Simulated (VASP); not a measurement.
These are PBE GGA, VASP's PBE PAW potentials (set 64) (plane waves; VASP) values and carry that method's errors.

The input files of a VASP run:

File POSCAR:
```
Ta
1
   -1.6430110000     1.6843770000     1.6550640000
    1.6430110000    -1.6843770000     1.6550640000
    1.6430110000     1.6843770000    -1.6550640000
Ta
1
Direct
  0.0000000000   0.0000000000   0.0000000000
```

### INCAR
```
ALGO = Normal
EDIFF = 1E-4
ENCUT = 400
GGA = PE
ISIF = 2
ISMEAR = 1
LASPH = .TRUE.
LCHARG = .FALSE.
LMAXMIX = 6
LREAL = .FALSE.
LWAVE = .FALSE.
NELM = 100
PREC = Accurate
SIGMA = 0.1
SYSTEM = Ta
```

KPOINTS:
```
Automatic mesh
0
Gamma
14 14 14
0 0 0
```

POTCAR, in this order: Ta_pv (PBE.64 set). Program: vasp_std.

Q: What will the output report for the number of irreducible k-points (NKPTS), number of bands (NBANDS), largest plane-wave count, number of space-group operations, FFT grid (NGX, NGY, NGZ)?

A: 
```yaml
number of irreducible k-points (NKPTS): 428
number of bands (NBANDS): 9
largest_plane_wave_count: 362
number_of_space_group_operations: 8
FFT grid (NGX, NGY, NGZ): 20 × 20 × 20
```

The crystal is bcc Ta with its cell strained to body-centred orthorhombic (Immm), which lowers the symmetry from cubic. The cell was not relaxed at this level. The run is one of a series of settings (EDIFF = 1E-4 against the base run), some of them coarse on purpose.
